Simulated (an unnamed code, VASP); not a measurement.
## Si27HC26 (H_C): VASP beside the unnamed code

Wanted: the spread between two codes on one cell, functional and k mesh. Of the first pair: The structure shown is the start of the unnamed-code relaxation below; VASP solves that cell, so the two are compared at the walk's first step.

Calculated with the unnamed code; plane waves, with VASP 6.6.1 beside it; r2SCAN.

## 1. Starting point

The cell holds 54 atoms: 27 Si, 26 C and 1 H. Its edges and angles: a = 9.242 Å, b = 9.242 Å, c = 9.242 Å, α = 60.0°, β = 60.0°, γ = 60.0°. It derives from SiC (SiC (F-43m)). Nearest the centre at fractional (0.417, 0.417, 0.417): H54 at 0.05 Å, Si15 at 1.86 Å, Si14 at 1.87 Å, Si23 at 1.89 Å, Si17 at 1.89 Å, C41 at 3.04 Å, C33 at 3.05 Å, C49 at 3.06 Å. The cell carries charge +4.

## 2. The unnamed code: relaxation, r2SCAN

The unnamed code runs on its default PAW (the set named soft_2) files.

The two programs are compared at the cell with which this relaxation starts, whose forces are those of its first step.

The input, input.yaml:

```yaml
crystal:
  lattice:
    - [0.0, 6.53484224, 6.53484224]
    - [6.53484224, 0.0, 6.53484224]
    - [6.53484224, 6.53484224, 0.0]
  atoms:
    - { symbol: Si, position: [0.0, 0.0, 0.0] }
    - { symbol: C, position: [0.08333333, 0.08333333, 0.08333333] }
    - { symbol: Si, position: [0.0, 0.0, 0.33333333] }
    - { symbol: C, position: [0.08333333, 0.08333333, 0.41666667] }
    - { symbol: Si, position: [0.0, 0.0, 0.66666667] }
    - { symbol: C, position: [0.08333333, 0.08333333, 0.75] }
    - { symbol: Si, position: [0.0, 0.33333333, 0.0] }
    - { symbol: C, position: [0.08333333, 0.41666667, 0.08333333] }
    - { symbol: Si, position: [0.0, 0.33333333, 0.33333333] }
    - { symbol: C, position: [0.08333333, 0.41666667, 0.41666667] }
    - { symbol: Si, position: [0.0, 0.33333333, 0.66666667] }
    - { symbol: C, position: [0.08333333, 0.41666667, 0.75] }
    - { symbol: Si, position: [0.0, 0.66666667, 0.0] }
    - { symbol: C, position: [0.08333333, 0.75, 0.08333333] }
    - { symbol: Si, position: [0.0, 0.66666667, 0.33333333] }
    - { symbol: C, position: [0.08333333, 0.75, 0.41666667] }
    - { symbol: Si, position: [0.0, 0.66666667, 0.66666667] }
    - { symbol: C, position: [0.08333333, 0.75, 0.75] }
    - { symbol: Si, position: [0.33333333, 0.0, 0.0] }
    - { symbol: C, position: [0.41666667, 0.08333333, 0.08333333] }
    - { symbol: Si, position: [0.33333333, 0.0, 0.33333333] }
    - { symbol: C, position: [0.41666667, 0.08333333, 0.41666667] }
    - { symbol: Si, position: [0.33333333, 0.0, 0.66666667] }
    - { symbol: C, position: [0.41666667, 0.08333333, 0.75] }
    - { symbol: Si, position: [0.33333333, 0.33333333, 0.0] }
    - { symbol: C, position: [0.41666667, 0.41666667, 0.08333333] }
    - { symbol: Si, position: [0.33333333, 0.33333333, 0.33333333] }
    - { symbol: H, position: [0.41666667, 0.41666667, 0.41666667] }
    - { symbol: Si, position: [0.33333333, 0.33333333, 0.66666667] }
    - { symbol: C, position: [0.41666667, 0.41666667, 0.75] }
    - { symbol: Si, position: [0.33333333, 0.66666667, 0.0] }
    - { symbol: C, position: [0.41666667, 0.75, 0.08333333] }
    - { symbol: Si, position: [0.33333333, 0.66666667, 0.33333333] }
    - { symbol: C, position: [0.41666667, 0.75, 0.41666667] }
    - { symbol: Si, position: [0.33333333, 0.66666667, 0.66666667] }
    - { symbol: C, position: [0.41666667, 0.75, 0.75] }
    - { symbol: Si, position: [0.66666667, 0.0, 0.0] }
    - { symbol: C, position: [0.75, 0.08333333, 0.08333333] }
    - { symbol: Si, position: [0.66666667, 0.0, 0.33333333] }
    - { symbol: C, position: [0.75, 0.08333333, 0.41666667] }
    - { symbol: Si, position: [0.66666667, 0.0, 0.66666667] }
    - { symbol: C, position: [0.75, 0.08333333, 0.75] }
    - { symbol: Si, position: [0.66666667, 0.33333333, 0.0] }
    - { symbol: C, position: [0.75, 0.41666667, 0.08333333] }
    - { symbol: Si, position: [0.66666667, 0.33333333, 0.33333333] }
    - { symbol: C, position: [0.75, 0.41666667, 0.41666667] }
    - { symbol: Si, position: [0.66666667, 0.33333333, 0.66666667] }
    - { symbol: C, position: [0.75, 0.41666667, 0.75] }
    - { symbol: Si, position: [0.66666667, 0.66666667, 0.0] }
    - { symbol: C, position: [0.75, 0.75, 0.08333333] }
    - { symbol: Si, position: [0.66666667, 0.66666667, 0.33333333] }
    - { symbol: C, position: [0.75, 0.75, 0.41666667] }
    - { symbol: Si, position: [0.66666667, 0.66666667, 0.66666667] }
    - { symbol: C, position: [0.75, 0.75, 0.75] }
  host:
    repeats: [3, 3, 3]
    atoms:
      - { symbol: Si, position: [0.0, 0.0, 0.0] }
      - { symbol: C, position: [0.25, 0.25, 0.25] }
total_charge: 4
basis:
  ecutwfc: 500
  xc_grid: 2
hamiltonian:
  xc: r2scan
kpoints:
  mp_grid: { grid: [2, 2, 2], shift: [0.5, 0.5, 0.5] }
magnetization:
  spin_polarized: true
  initial_magnetization: 1
  spin_locking: { lock_magnetization: hard }
scf:
  occupations: { method: fixed }
  max_iter: 80
output:
  forces: true
  charged_corrections:
    epsilon: 7.01
    static_epsilon: 10.34
    defect_position: [0.416667, 0.416667, 0.416667]
relax:
  f_tol: 0.02
  max_steps: 80
  random_displacement: { amplitude: 0.05, seed: 8314 }
checkpoint:
  write: "../qp4_M1.relax.run"
  compress: false
  write_wavefunctions: true
  write_every: 100000
```

Launch:

```console
> dft run input.yaml --threads 4 --pin off --max-ram 7536MiB --backend cpu --events-out ev --progress --plain --runs-dir out
```

Numbers of over 12 decimals in the logs are rounded to 6 here.

Log:

```text
Warning: This run holds its total moment fixed (magnetization.spin_locking.lock_magnetization: hard) and mixes its density by anderson or broyden (scf.mixing.algorithm, typed or taken by auto). Slabs with a fixed moment have converged under broyden above another state at the same moment, at the default mixing steps and at smaller ones, and under scf.lower_state_search: standard, light or off a state that such a mixer [...]
Engine: dft, aarch64-unknown-linux-gnu
Pseudopotentials: kind: paw
Pseudopotential: Si, paw, valence charge 4, recommended cutoff 500 eV (meta_gga), Si.paw
Pseudopotential: C, paw, valence charge 4, recommended cutoff 500 eV (meta_gga), C.paw
Pseudopotential: H, paw, valence charge 1, recommended cutoff 500 eV (meta_gga), H.paw
Functional definition: r2SCAN
  parameter k0 = 0.174
  parameter k1 = 0.065
  parameter a1 = 4.9479
  exchange = r2scan_x(k0 = k0, k1 = k1, a1 = a1)
  correlation = r2scan_c
Crystal: 54 atoms, lattice volume = 558.130 Å³
Basis set: ecut = 500 eV, 14163 PW (Γ), exchange–correlation on 144×144×144 points (8 copies of the dense FFT grid, shifted against one another)
Bands: 159, of which v1, the nominal top of the filled ones, is band 105 counted from 1 (104 counted from 0)
Symmetry: 1 space group operations
k-points: 4 of 8 (time reversal used)
Non-local potential: Si, projectors of the file, l = 0: 2, l = 1: 2, l = 2: 2
Non-local potential: C, projectors of the file, l = 0: 2, l = 1: 2, l = 2: 1
Non-local potential: H, projectors of the file, l = 0: 2, l = 1: 1
PAW form: soft (Blöchl's): semilocal exchange-correlation on the pseudo side does not see the compensation charge
PAW frozen core: Si, regenerated for the run's functional (the file was generated under x = pbe(κ = 0.804, μ = 0.219515), c = pbe(β = 0.066725))
PAW frozen core: C, regenerated for the run's functional (the file was generated under x = pbe(κ = 0.804, μ = 0.219515), c = pbe(β = 0.066725))
PAW one-centre angular grid: Si, 302 points (default); XC on 160 Gauss nodes
PAW one-centre angular grid: C, 302 points (default); XC on 239 of its mesh's 2573 points in the sphere
PAW one-centre angular grid: H, 302 points (default); XC on 160 Gauss nodes
Initial density: superposition of atomic densities (chi_scale 0.1, normalization cell)
Starting moments: Σ|m| = 1 μB on 54 of 54 sites
Initial wavefunctions: pseudopotential atomic-orbital guess
Functional: x = r2scan, c = r2scan; τ floored in thin density (d = 2e-4 eV/Å³)
SCF iter   1: F=—  HF=-23906.933334 eV  |F-HF|=—  |Δ(HF+E_count)|=         —  Δρ=7.74e-2 (↑7.74e-2 ↓7.56e-2)  dr2=1.80e2  dr2_τ=3.98e0  dr2_m=1.00e-2  M=1.000 μB ∫|m|=1.001 μB  β_m=1.20  ethr=3.10e-3  ⟨swp⟩=4.0  Hψ=4416  notcnv=0  defer=402
preconditioner: auto → Resta (q_TF=auto, 2.316 Å⁻¹)  ε∞=3.8  [insulator: Δε(μ)=0.074 eV  Ē_g=13.539 eV  n_scr=112 (ndim 8)  ℏωp=22.7 eV  f_vac=0.000  ε∞_Penn≈3.8]
spin=Collinear: Resta preconditioning applied to the charge; magnetization (m = ρ↑ − ρ↓) channel mixes plain (no charge-response kernel on spin).
SCF iter   2: F=—  HF=-23872.418879 eV  |F-HF|=—  |Δ(HF+E_count)|=    3.45e1  Δρ=4.35e-2 (↑4.35e-2 ↓4.32e-2)  dr2=5.70e1  dr2_τ=3.84e-1  dr2_m=1.10e-3  M=1.000 μB ∫|m|=1.132 μB  β_m=1.20  ethr=3.10e-3  ⟨swp⟩=3.0  Hψ=2231  notcnv=0  defer=412  κ⁻¹=1.0e0(r=1)
SCF iter   3: F=—  HF=-23861.338154 eV  |F-HF|=—  |Δ(HF+E_count)|=    1.11e1  Δρ=1.57e-2 (↑1.56e-2 ↓1.57e-2)  dr2=3.97e0  dr2_τ=1.83e-2  dr2_m=5.78e-4  M=1.000 μB ∫|m|=1.190 μB  β_m=1.20  ethr=3.10e-3  ⟨swp⟩=3.0  Hψ=2217  notcnv=0  defer=410  κ⁻¹=6.7e-2(r=2)
SCF iter   4: F=—  HF=-23861.657665 eV  |F-HF|=—  |Δ(HF+E_count)|=   3.20e-1  Δρ=1.11e-2 (↑1.11e-2 ↓1.11e-2)  dr2=1.83e0  dr2_τ=8.56e-3  dr2_m=4.70e-5  M=1.000 μB ∫|m|=1.151 μB  β_m=1.20  ethr=1.90e-3  ⟨swp⟩=2.0  Hψ=889  notcnv=0  defer=420  κ⁻¹=3.3e-3(r=3)
SCF iter   5: F=—  HF=-23861.948611 eV  |F-HF|=—  |Δ(HF+E_count)|=   2.91e-1  Δρ=1.66e-3 (↑1.64e-3 ↓1.66e-3)  dr2=1.59e-1  dr2_τ=4.35e-4  dr2_m=2.01e-4  M=1.000 μB ∫|m|=1.109 μB  β_m=1.20  ethr=8.78e-4  ⟨swp⟩=2.6  Hψ=1365  notcnv=0  defer=419  κ⁻¹=1.2e-4(r=4)
SCF iter   6: F=—  HF=-23861.933010 eV  |F-HF|=—  |Δ(HF+E_count)|=   1.56e-2  Δρ=1.46e-3 (↑1.41e-3 ↓1.46e-3)  dr2=5.51e-2  dr2_τ=2.11e-4  dr2_m=3.69e-5  M=1.000 μB ∫|m|=1.121 μB  β_m=1.20  ethr=7.60e-5  ⟨swp⟩=2.4  Hψ=1014  notcnv=0  defer=420  κ⁻¹=9.5e-5(r=5)
[...]
k-point 2 ↑: bands = [... 101 lower, 8.3409, 8.4963, 8.6501, 8.8498, 10.9425, 11.1744, 11.7546, 11.7673, ... 50 higher]
  k-point 3 ↓: bands = [... 101 lower, 8.3854, 8.5836, 8.6800, 8.9456, 10.9570, 11.1871, 11.7725, 11.7811, ... 50 higher]
--- Relaxed structure (15 steps of the walk, 12 accepted, 0 SCFs on fresh bases) ---
  F+E_penalty+E_count = -23866.22391286 eV   max|allowed force component| = 1.340e-2 eV/Å
  atoms:
    - { symbol: Si, position: [-0.000271417, -8.64602458394588e-5, 0.000169078] }
    - { symbol: C, position: [0.082978, 0.083008, 0.083786] }
    - { symbol: Si, position: [0.00108252, 0.00115683, 0.332854] }
    - { symbol: C, position: [0.083083, 0.083100, 0.417379] }
    - { symbol: Si, position: [-0.000288196, -0.000126293, 0.668040] }
    - { symbol: C, position: [0.082664, 0.082493, 0.750914] }
    - { symbol: Si, position: [0.00113821, 0.332193, 0.00175341] }
    - { symbol: C, position: [0.083083, 0.416629, 0.083826] }
    - { symbol: Si, position: [0.00216924, 0.332362, 0.332844] }
    - { symbol: C, position: [0.082717, 0.417549, 0.418478] }
    - { symbol: Si, position: [-0.00154359, 0.331567, 0.668333] }
    - { symbol: C, position: [0.081936, 0.417530, 0.748792] }
    - { symbol: Si, position: [-0.000408253, 0.667972, 0.000102402] }
    - { symbol: C, position: [0.082527, 0.749770, 0.083796] }
    - { symbol: Si, position: [-0.00179097, 0.667998, 0.332026] }
    - { symbol: C, position: [0.081761, 0.748111, 0.418391] }
    - { symbol: Si, position: [-0.00170873, 0.668394, 0.669028] }
    - { symbol: C, position: [0.082355, 0.749749, 0.750656] }
    - { symbol: Si, position: [0.332129, 0.0011748, 0.00177695] }
    - { symbol: C, position: [0.416620, 0.083091, 0.083844] }
    - { symbol: Si, position: [0.332208, 0.00230758, 0.332822] }
    - { symbol: C, position: [0.417589, 0.082667, 0.418514] }
    - { symbol: Si, position: [0.331513, -0.00152355, 0.668325] }
    - { symbol: C, position: [0.417553, 0.081878, 0.748820] }
    - { symbol: Si, position: [0.332317, 0.332396, 0.0026659] }
    - { symbol: C, position: [0.417541, 0.417489, 0.083767] }
    - { symbol: Si, position: [0.326249, 0.326236, 0.327119] }
    - { symbol: H, position: [0.405503, 0.405277, 0.406166] }
    - { symbol: Si, position: [0.320497, 0.320437, 0.703755] }
    - { symbol: C, position: [0.417513, 0.417487, 0.748253] }
    - { symbol: Si, position: [0.331310, 0.667989, -0.000961111] }
    - { symbol: C, position: [0.417461, 0.748081, 0.082760] }
    - { symbol: Si, position: [0.320109, 0.703706, 0.321163] }
    - { symbol: C, position: [0.417471, 0.747597, 0.418302] }
    - { symbol: Si, position: [0.330880, 0.668239, 0.668579] }
    - { symbol: C, position: [0.415885, 0.749265, 0.750559] }
    - { symbol: Si, position: [0.667702, -0.000222075, 0.000158053] }
    - { symbol: C, position: [0.749843, 0.082396, 0.083828] }
    - { symbol: Si, position: [0.667813, -0.00165549, 0.332062] }
    - { symbol: C, position: [0.748025, 0.081818, 0.418422] }
    - { symbol: Si, position: [0.668330, -0.00168164, 0.669051] }
    - { symbol: C, position: [0.749799, 0.082225, 0.750716] }
    - { symbol: Si, position: [0.667827, 0.331425, -0.000900184] }
    - { symbol: C, position: [0.748044, 0.417472, 0.082749] }
    - { symbol: Si, position: [0.703692, 0.320151, 0.321141] }
    - { symbol: C, position: [0.747569, 0.417461, 0.418317] }
    - { symbol: Si, position: [0.668138, 0.330928, 0.668621] }
    - { symbol: C, position: [0.749416, 0.415676, 0.750570] }
    - { symbol: Si, position: [0.668186, 0.668314, -0.00077444] }
    - { symbol: C, position: [0.749696, 0.749656, 0.083421] }
    - { symbol: Si, position: [0.667971, 0.668175, 0.331577] }
    - { symbol: C, position: [0.749310, 0.749234, 0.417237] }
    - { symbol: Si, position: [0.666446, 0.666628, 0.666983] }
    - { symbol: C, position: [0.749266, 0.749201, 0.750347] }
```

Wall time 13 min (4 threads of Arm Neoverse V1, shared host); peak memory 3.2 GiB.

## 3. VASP: single point, r2SCAN, start cell, pair 1

The same cell, functional and mesh now go to VASP, with its own data sets.

Lines of VASP's logs that name or quote its potential files are left out.

The input, INCAR:

```
SYSTEM = Si27HC26
PREC = Accurate
ENCUT = 580
EDIFF = 1E-06
NELM = 200
ISMEAR = 0
SIGMA = 0.01
LREAL = Auto
ALGO = Normal
METAGGA = R2SCAN
LASPH = .TRUE.
NELECT = 209
NBANDS = 142
ISPIN = 2
MAGMOM = 0 0 0 0 0 0 0 0 0 0 0 0 0 0 0 0 0 0 0 0 0 0 0 0 0 0 0 0.02 0.02 0.04 0.03 0.02 0.01 0.04 0.01 0.04 0.03 0.02 0.01 0.02 0.02 0.01 0.02 0.03 0.04 0.01 0.04 0.01 0.02 0.03 0.04 0.03 0.02 -0
LORBIT = 11
LWAVE = .FALSE.
LCHARG = .FALSE.
ISIF = 2
ISYM = 0
NUPDOWN = 1
GGA_COMPAT = .FALSE.
LMIXTAU = .TRUE.
```

The input, POSCAR:

```
Si27HC26
1.0
    0.0000000000      6.5348422423      6.5348422423
    6.5348422423      0.0000000000      6.5348422423
    6.5348422423      6.5348422423      0.0000000000
Si C H
27 26 1
Direct
    0.0064254803      0.9980632279      0.9964462034
    0.0056565252      0.9997198861      0.3330961054
    0.9947388937      0.9985937687      0.6718250169
    0.0063042838      0.3325245537      0.9960184961
    0.9941629042      0.3346064708      0.3381087742
    0.9942356680      0.3362463727      0.6706184844
    0.0022259910      0.6650594366      0.9946501386
    0.0028255464      0.6645806186      0.3281712734
    0.9966354199      0.6630198311      0.6680110763
    0.3319698349      0.9995619634      0.0061385568
    0.3291875948      0.0058172789      0.3342466304
    0.3313770891      0.0040727839      0.6698444794
    0.3310879467      0.3397052932      0.9964561501
    0.3370036978      0.3278706540      0.3368393480
    0.3315465653      0.3320083974      0.6632852545
    0.3381696020      0.6693020027      0.9966479680
    0.3394107184      0.6668039317      0.3291587494
    0.3351539209      0.6714027420      0.6610110604
    0.6618553042      0.9973339831      0.0041453181
    0.6647221676      0.9978029309      0.3308567246
    0.6719887546      0.9997148363      0.6611943089
    0.6608327852      0.3359925027      0.0040770686
    0.6666880146      0.3293816316      0.3394938880
    0.6684569173      0.3330648881      0.6711070195
    0.6652493417      0.6698447090      0.0038569409
    0.6724347485      0.6668003356      0.3323621167
    0.6706144292      0.6603987273      0.6685262380
    0.0786448212      0.0846657776      0.0888293058
    0.0767816546      0.0846836051      0.4189016197
    0.0805333137      0.0787762705      0.7548769071
    0.0818084018      0.4204973736      0.0777711200
    0.0828140879      0.4144724386      0.4130346074
    0.0882449765      0.4181337359      0.7492522112
    0.0837695815      0.7468751072      0.0894196032
    0.0827466035      0.7523156364      0.4107355465
    0.0834433303      0.7472045719      0.7561960667
    0.4116401591      0.0809418928      0.0868941405
    0.4180313615      0.0802319292      0.4127625274
    0.4174445838      0.0804245123      0.7559237571
    0.4145461971      0.4120243305      0.0845206326
    0.4150606701      0.4143891925      0.7472922557
    0.4118990023      0.7487949699      0.0834454727
    0.4103705798      0.7520510546      0.4171032596
    0.4130124187      0.7538714505      0.7460069913
    0.7528652288      0.0767584712      0.0848544585
    0.7522363689      0.0779483239      0.4151116277
    0.7543447596      0.0802911502      0.7531933928
    0.7504680784      0.4227331583      0.0803574869
    0.7502447371      0.4106394463      0.4179090939
    0.7496740271      0.4152780434      0.7456114959
    0.7542149171      0.7534139796      0.0794145414
    0.7435599544      0.7514836346      0.4202816071
    0.7444680865      0.7520082839      0.7547365823
    0.4150718410      0.4201624000      0.4202972158
```

The input, KPOINTS:

```
Points of the shifted mesh
8
Reciprocal
 0.2500000000  0.2500000000  0.2500000000 1
 0.2500000000  0.2500000000  0.7500000000 1
 0.2500000000  0.7500000000  0.2500000000 1
 0.2500000000  0.7500000000  0.7500000000 1
 0.7500000000  0.2500000000  0.2500000000 1
 0.7500000000  0.2500000000  0.7500000000 1
 0.7500000000  0.7500000000  0.2500000000 1
 0.7500000000  0.7500000000  0.7500000000 1
```

Potentials, in the order of the species: Si, C and H (PBE family, release 64).

Launch:

```console
> export OMP_NUM_THREADS=3
> mpirun -np 1 vasp_std
```

Log:

```text
[banner, memory and clock lines left out]
running    1 mpi-ranks, on    1 nodes
[...]
Offloading initialized ...    1 GPUs detected
[...]
|                                                                             |
|               ----> ADVICE to this user running VASP <----                  |
|                                                                             |
|     You enforced a specific xc type in the INCAR file but a different       |
|     [... a line on the potential file left out ...]
|     I HOPE YOU KNOW WHAT YOU ARE DOING!                                     |
|                                                                             |

 LDA part: xc-table for (None), standard interpolation
 POSCAR, INCAR and KPOINTS ok, starting setup
[...]
entering main loop
       N       E                     dE             d eps       ncg     rms          rms(c)
DAV:   1     0.528182662353E+03    0.52818E+03   -0.10436E+05  4544   0.149E+03
DAV:   2    -0.541438505594E+03   -0.10696E+04   -0.10068E+04  5544   0.250E+02
DAV:   3    -0.617700136446E+03   -0.76262E+02   -0.75160E+02  5424   0.620E+01
DAV:   4    -0.619434563637E+03   -0.17344E+01   -0.17257E+01  5488   0.102E+01
DAV:   5    -0.619480249716E+03   -0.45686E-01   -0.45610E-01  5456   0.159E+00BRMIX: very serious problems
 the old and the new charge density differ
 old charge density:   213.00000 new  209.00000
    0.466E+01
DAV:   6    -0.540242808986E+03    0.79237E+02   -0.11573E+02  5180   0.220E+01    0.258E+01
DAV:   7    -0.541345502861E+03   -0.11027E+01   -0.19650E+01  5648   0.940E+00    0.120E+01
DAV:   8    -0.541656376787E+03   -0.31087E+00   -0.14777E+00  5232   0.331E+00    0.364E+00
DAV:   9    -0.541613241769E+03    0.43135E-01   -0.38457E-01  5216   0.174E+00    0.693E-01
[...]
DAV:  13    -0.541621208765E+03    0.45959E-05   -0.28758E-04  5472   0.522E-02    0.409E-02
DAV:  14    -0.541621224648E+03   -0.15883E-04   -0.86373E-05  5336   0.247E-02    0.184E-02
DAV:  15    -0.541621225539E+03   -0.89103E-06   -0.81952E-06  5240   0.797E-03
   1 F= -.54162123E+03 E0= -.54162123E+03  d E =-.196507E-07  mag=     1.0000
```

Hardware: 1 × NVIDIA H100 80GB HBM3 (shared with other runs) with 1 MPI rank × 3 threads of AMD EPYC 7R13 (Zen 3), shared host.

From OUTCAR (step 3):

```text
  FREE ENERGIE OF THE ION-ELECTRON SYSTEM (eV)
  ---------------------------------------------------
  free  energy   TOTEN  =      -541.6212255393 eV

  energy  without entropy=     -541.6212255196  energy(sigma->0) =     -541.62122553

 magnetization (x)
# of ion       s       p       d       tot
------------------------------------------
    1       -0.002   0.001   0.000  -0.000
    2       -0.001  -0.001   0.000  -0.001
    3       -0.002   0.001   0.000  -0.001
    4       -0.001  -0.000   0.000  -0.001
    5       -0.001  -0.001   0.000  -0.001
    6       -0.001   0.003   0.000   0.002
    7       -0.002   0.000   0.000  -0.001
    8       -0.001   0.003   0.000   0.002
    9       -0.001   0.003   0.000   0.002
   10       -0.001  -0.000   0.000  -0.001
   11       -0.001  -0.001   0.000  -0.002
   12       -0.001   0.001   0.000  -0.000
   13       -0.001  -0.001   0.000  -0.002
[...]
--------------------------------------------------
tot          0.009   0.591   0.000   0.600
```

The run ends at a pressure of -13.01 GPa, with forces up to 4.6 eV/Å.

(Continued in part 2 of 2.)

[Lines on the potential files, build, host, timing and source positions are cut from VASP's logs without a mark.]

[Logs are printed without paths, hosts, clocks, repeated set-up lines and the standing remarks that a program may print on its own settings, such as how far it seeks lower states.]

[Hosts, paths, dates, database ids (printed as entryN), source tags and the programs' standing remarks are cut or masked in the printed files.]

[VASP runs that did not converge can be left out without a line of their own.]
